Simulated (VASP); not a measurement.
Input:

```yaml
crystal:
  lattice:
    - [3.73208, 0.00000, 0.00000]
    - [0.00000, 3.73208, 0.00000]
    - [0.00000, 0.00000, 3.73208]
  atoms:
    - { symbol: Mn, position: [0.00000, 0.50000, 0.50000] }
    - { symbol: Mn, position: [0.50000, 0.00000, 0.50000] }
    - { symbol: Mn, position: [0.50000, 0.50000, 0.00000] }
    - { symbol: Pt, position: [0.00000, 0.00000, 0.00000] }
    - { symbol: N, position: [0.50000, 0.50000, 0.50000] }
```

All values below come from PBEsol GGA with spin-orbit coupling, VASP's PBE PAW potentials (set 64) (plane waves; VASP 6.6.1). Numerical set-up: 520 eV cut-off, 8×8×8 Γ-centred mesh, Gaussian smearing of 0.050 eV, potentials Mn_pv Pt N.

**Question.** Give the energies of bands 47 to 60 at the high-symmetry points, in eV from the Fermi level.

**Answer.** 
```csv
band,Γ,X,M,R
47,-0.59,-1.06,-1.55,-0.32
48,-0.59,-1.06,-1.55,-0.32
49,0.28,-0.53,-0.82,-0.32
50,0.28,-0.53,-0.82,-0.32
51,0.28,-0.53,-0.70,0.11
52,0.28,-0.53,-0.70,0.11
53,0.90,-0.46,-0.57,0.11
54,0.90,-0.46,-0.57,0.11
55,0.94,0.05,-0.32,0.30
56,0.94,0.05,-0.32,0.30
57,0.94,0.17,-0.09,0.78
58,0.94,0.17,-0.09,0.78
59,0.95,0.63,0.91,0.81
60,0.95,0.63,0.91,0.81
```

It has no gap at this level: it comes out as a metal or semimetal.

The structure comes from a computed database's Mn3PtN entry (Pm-3m); how it stands against other phases isn't given here. It was relaxed first, which changed the volume by -17 %.
